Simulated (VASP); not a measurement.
Method: LDA (Ceperley-Alder, Perdew-Zunger), VASP's LDA PAW potentials (set 64) (plane waves; VASP).

A VASP calculation is set up with these files.

### KPOINTS
```
Automatic mesh
0
Gamma
6 6 6
0 0 0
```

### POSCAR
```
Al2O3
1
    4.4237473522    -2.3184047260    -0.0004707204
    4.4237473522     2.3184047260    -0.0004707204
    3.2091214775     0.0000000000     3.8270196877
Al O
4 6
Direct
  0.8519816038   0.8519816038   0.8519816038
  0.3519816038   0.3519816038   0.3519816038
  0.1480183962   0.1480183962   0.1480183962
  0.6480183962   0.6480183962   0.6480183962
  0.4442415337   0.0557584663   0.7500000000
  0.0557584663   0.7500000000   0.4442415337
  0.5557584663   0.9442415337   0.2500000000
  0.2500000000   0.5557584663   0.9442415337
  0.9442415337   0.2500000000   0.5557584663
  0.7500000000   0.4442415337   0.0557584663
```

INCAR:
```
SYSTEM = Al2O3
PREC = Accurate
ENCUT = 620
EDIFF = 1E-6
NELM = 100
ALGO = Normal
LREAL = .FALSE.
LASPH = .TRUE.
ISMEAR = 0
SIGMA = 0.05
LWAVE = .FALSE.
LCHARG = .FALSE.
IBRION = 2
ISIF = 4
NSW = 40
EDIFFG = -0.005
```

POTCAR, in this order: Al O (LDA.64 set). Program: vasp_std.

What VASP printed:

File OSZICAR:
```
       N       E                     dE             d eps       ncg     rms          rms(c)
DAV:   1     0.278173952761E+03    0.27817E+03   -0.29124E+04  1920   0.177E+03
DAV:   2    -0.775879199552E+02   -0.35576E+03   -0.34475E+03  2488   0.345E+02
DAV:   3    -0.915254713985E+02   -0.13938E+02   -0.13903E+02  2292   0.740E+01
DAV:   4    -0.916409833924E+02   -0.11551E+00   -0.11539E+00  2292   0.757E+00
DAV:   5    -0.916422479626E+02   -0.12646E-02   -0.12644E-02  2226   0.805E-01    0.183E+01
DAV:   6    -0.830910191837E+02    0.85512E+01   -0.35658E+01  2238   0.335E+01    0.658E+00
DAV:   7    -0.829421126946E+02    0.14891E+00   -0.78644E-01  2264   0.486E+00    0.322E+00
DAV:   8    -0.828636302430E+02    0.78482E-01   -0.55089E-02  2274   0.203E+00    0.728E-01
DAV:   9    -0.828579051992E+02    0.57250E-02   -0.10288E-02  2286   0.621E-01    0.275E-01
DAV:  10    -0.828579589355E+02   -0.53736E-04   -0.36640E-04  2280   0.139E-01    0.565E-02
DAV:  11    -0.828579433843E+02    0.15551E-04   -0.12006E-04  2286   0.695E-02    0.295E-02
DAV:  12    -0.828579432713E+02    0.11299E-06   -0.38068E-06  2012   0.148E-02
   1 F= -.82857943E+02 E0= -.82857943E+02  d E =-.828579E+02
       N       E                     dE             d eps       ncg     rms          rms(c)
DAV:   1    -0.828608579789E+02   -0.29146E-02   -0.64619E-01  2130   0.566E+00    0.309E-01
DAV:   2    -0.828603358538E+02    0.52213E-03   -0.10056E-02  2286   0.661E-01    0.180E-01
DAV:   3    -0.828596199881E+02    0.71587E-03   -0.79934E-04  2286   0.228E-01    0.332E-02
DAV:   4    -0.828596122682E+02    0.77199E-05   -0.17340E-04  2298   0.876E-02    0.112E-02
DAV:   5    -0.828596105697E+02    0.16984E-05   -0.51287E-06  2250   0.184E-02    0.348E-03
DAV:   6    -0.828596105230E+02    0.46705E-07   -0.13324E-06  1474   0.763E-03
   2 F= -.82859611E+02 E0= -.82859611E+02  d E =-.166725E-02
       N       E                     dE             d eps       ncg     rms          rms(c)
DAV:   1    -0.828598282625E+02   -0.21769E-03   -0.32908E-02  2136   0.128E+00    0.701E-02
DAV:   2    -0.828598013218E+02    0.26941E-04   -0.51254E-04  2286   0.149E-01    0.408E-02
DAV:   3    -0.828597647104E+02    0.36611E-04   -0.41196E-05  2292   0.517E-02    0.744E-03
DAV:   4    -0.828597643416E+02    0.36877E-06   -0.88713E-06  2280   0.198E-02
   3 F= -.82859764E+02 E0= -.82859764E+02  d E =-.182107E-02
```

OUTCAR:
```
------------------------ aborting loop because EDIFF is reached ----------------------------------------
  FORCE on cell =-STRESS in cart. coord.  units (eV):
  Direction    XX          YY          ZZ          XY          YZ          ZX
  --------------------------------------------------------------------------------------
  Total        8.6222161      8.6421888      8.6401761      0.0000000      0.0000000     -0.0063377
  in kB      175.9626434    176.3702461    176.3291704      0.0000000      0.0000000     -0.1293408
  external PRESSURE =     176.2206867 kB  Pullay stress =       0.0000000 kB
  volume of cell :       78.51
      direct lattice vectors                 reciprocal lattice vectors
     4.415390418 -2.320947463 -0.004662922     0.113140380 -0.215429262 -0.094586518
     4.415390418  2.320947463 -0.004662922     0.113140380  0.215429262 -0.094586518
     3.199432395 -0.000000000  3.827025308     0.000275705  0.000000000  0.261069060
 POSITION                                       TOTAL-FORCE (eV/Angst)
 -----------------------------------------------------------------------------------
     10.24828     -0.00000      3.25222         0.001151     -0.000000      0.000365
      4.23318     -0.00000      1.34337         0.001151     -0.000000      0.000365
      1.78193     -0.00000      0.56548        -0.001151     -0.000000     -0.000365
      7.79704     -0.00000      2.47433        -0.001151     -0.000000     -0.000365
      4.60727     -0.89855      2.86794         0.000000     -0.001484     -0.000000
      4.97987      1.60975      1.69381        -0.000389      0.000742      0.001225
      7.42294      0.89855      0.94976        -0.000000      0.001484     -0.000000
      6.57959      0.71120      3.60732        -0.000389     -0.000742      0.001225
      7.05034     -1.60975      2.12389         0.000389     -0.000742     -0.001225
      5.45063     -0.71120      0.21038         0.000389      0.000742     -0.001225
 -----------------------------------------------------------------------------------
    total drift:                               -0.000000      0.000000     -0.000000
  FREE ENERGIE OF THE ION-ELECTRON SYSTEM (eV)
  ---------------------------------------------------
  free  energy   TOTEN  =       -82.8597643416 eV

  energy  without entropy=      -82.8597643416  energy(sigma->0) =      -82.85976434

 reached required accuracy - stopping structural energy minimisation
```
(Selected blocks of OUTCAR.)

File CONTCAR:
```
Al2O3
   1.00000000000000
     4.4153904180160177   -2.3209474626388436   -0.0046629224958618
     4.4153904180160177    2.3209474626388436   -0.0046629224958618
     3.1994323947216956   -0.0000000000000000    3.8270253084048478
  Al              O
     4     6
Direct
     0.8518788718064516    0.8518788718064516    0.8518788718064740
     0.3518788718064516    0.3518788718064516    0.3518788718064740
     0.1481211281935484    0.1481211281935484    0.1481211281935260
     0.6481211281935484    0.6481211281935484    0.6481211281935260
     0.4435733426743903    0.0564266573256097    0.7500000000000000
     0.0564266573249460    0.7499999999993363    0.4435733426757441
     0.5564266573256097    0.9435733426743903    0.2500000000000000
     0.2499999999993364    0.5564266573249460    0.9435733426757440
     0.9435733426750540    0.2500000000006636    0.5564266573242560
     0.7500000000006637    0.4435733426750540    0.0564266573242560
```

The compound is Al2O3 in the corundum structure. This cell is one point of a volume scan, at 0.94 of the reference volume. Symmetry was kept, so distortions that lower it aren't found.
